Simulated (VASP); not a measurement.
OSZICAR of a VASP run on PbO (relaxed from the CsCl type structure, space group Pm-3m):

OSZICAR:
```
       N       E                     dE             d eps       ncg     rms          rms(c)
DAV:   1     0.187629683660E+03    0.18763E+03   -0.12092E+04   986   0.211E+03
DAV:   2     0.265421477708E+01   -0.18498E+03   -0.17836E+03  1058   0.462E+02
DAV:   3    -0.118085996385E+02   -0.14463E+02   -0.14394E+02  1246   0.129E+02
DAV:   4    -0.120739671295E+02   -0.26537E+00   -0.26530E+00  1016   0.181E+01
DAV:   5    -0.120821480065E+02   -0.81809E-02   -0.81808E-02  1336   0.331E+00    0.745E+00
DAV:   6    -0.104732897939E+02    0.16089E+01   -0.10349E+01  1350   0.350E+01    0.369E+00
DAV:   7    -0.103317367455E+02    0.14155E+00   -0.10056E+00  1068   0.101E+01    0.139E+00
DAV:   8    -0.103211688313E+02    0.10568E-01   -0.29038E-01  1010   0.518E+00    0.998E-01
DAV:   9    -0.103090170732E+02    0.12152E-01   -0.43074E-02   992   0.160E+00    0.995E-02
DAV:  10    -0.103091179591E+02   -0.10089E-03   -0.10699E-03  1190   0.529E-01    0.370E-02
DAV:  11    -0.103091059590E+02    0.12000E-04   -0.17702E-04  1106   0.172E-01    0.264E-02
DAV:  12    -0.103090994773E+02    0.64817E-05   -0.26922E-05  1046   0.452E-02    0.366E-03
DAV:  13    -0.103090991846E+02    0.29265E-06   -0.49188E-07   586   0.108E-02
   1 F= -.68680848E+01 E0= -.68680848E+01  d E =-.686808E+01
```

Problem. Which electronic solver shows in the log?

Solution. It is blocked Davidson (ALGO = Normal, or the opening steps of other solvers). The INCAR had ALGO = Normal.

Problem. Can the final energy be trusted as converged?

Solution. The calculation finished and met its thresholds. It stopped with EDIFF = 1E-6, NELM = 100, NSW = 40 and EDIFFG = -0.02 after 1 ionic step (PBEsol GGA, plane waves, VASP's PBE PAW potentials (set 64)).

The structure was generated: PbO was put into the CsCl type type (Pm-3m), which need not be its known phase. This run itself is under an external pressure of 20 GPa (PSTRESS = 200), starting from a cell already relaxed at that pressure. The F and E0 of the last line therefore include the PV term: -6.868 eV is the enthalpy, and the energy is the -10.309 eV of the last electronic step.
